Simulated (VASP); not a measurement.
Given:

```xyz
2
Lattice="0.0000 2.2752 2.2110 2.2292 0.0000 2.2110 2.2292 2.2752 0.0000" Properties=species:S:1:pos:R:3 pbc="T T T"
Hf     0.0000     0.0000     0.0000
N      2.2492     2.2752     2.2110
```

The numbers are results of PBE GGA, VASP's PBE PAW potentials (set 64) (plane waves; VASP), not measurements. Numerical set-up: 520 eV cut-off, 13×13×13 Γ-centred mesh, first-order Methfessel-Paxton smearing of 0.10 eV, potentials Hf_pv N.

Question: Which forces act on the atoms, in eV/Å?

Answer: 
```csv
atom,Fx,Fy,Fz
Hf1,0.280,0.000,0.000
N2,-0.280,0.000,0.000
```

Question: Give the stress tensor in GPa (positive for a compressed cell).

Answer: 
```
13.97   0.00   0.00
 0.00   2.69   0.00
 0.00   0.00  18.79
```
The pressure is its mean diagonal, 11.82 GPa.

The compound is HfN in the rock salt structure. The cell was not relaxed at this level, atoms are displaced from their ideal sites. The electron count is odd and the run is not spin-polarised, which forces a metal.
